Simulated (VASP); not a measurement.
Input:

```yaml
crystal:
  lattice:
    - [3.94370, 0.00000, 0.00000]
    - [0.00000, 3.94370, 0.00000]
    - [0.00000, 0.00000, 3.94370]
  atoms:
    - { symbol: Na, position: [0.00000, 0.00000, 0.00000] }
    - { symbol: Nb, position: [0.50000, 0.50000, 0.50000] }
    - { symbol: O, position: [0.50000, 0.50000, 0.00000] }
    - { symbol: O, position: [0.00000, 0.50000, 0.50000] }
    - { symbol: O, position: [0.50000, 0.00000, 0.50000] }
```

Calculation: PBEsol GGA, VASP's PBE PAW potentials (set 64) (plane waves; VASP). Settings: 520 eV cut-off, Gaussian smearing of 0.050 eV, potentials Na_pv Nb_sv O.

Problem. Give the energies of bands 11 to 22 at the high-symmetry points, in eV from the valence-band maximum.

Solution. 
```
band      Γ      X      M      R
----  -----  -----  -----  -----
11    -2.55  -5.36  -5.61  -5.59
12    -2.55  -2.94  -5.02  -5.59
13    -2.55  -2.94  -4.95  -4.76
14    -1.13  -2.56  -2.91  -4.76
15    -1.13  -2.10  -2.91  -4.76
16    -1.13  -2.10  -1.92  -4.60
17    -0.77  -1.50  -1.92   0.00
18    -0.77  -0.85  -1.45   0.00
19    -0.77  -0.85  -0.02   0.00
20     1.62   1.70   4.43   5.63
21     1.62   4.40   4.43   5.63
22     1.62   4.40   5.60   5.63
```

The gap is indirect, 1.62 eV, from the valence maximum at R to the conduction minimum at Γ.

The structure comes from a computed database's NaNbO3 entry (Pm-3m); how it stands against other phases isn't given here. It was relaxed first.
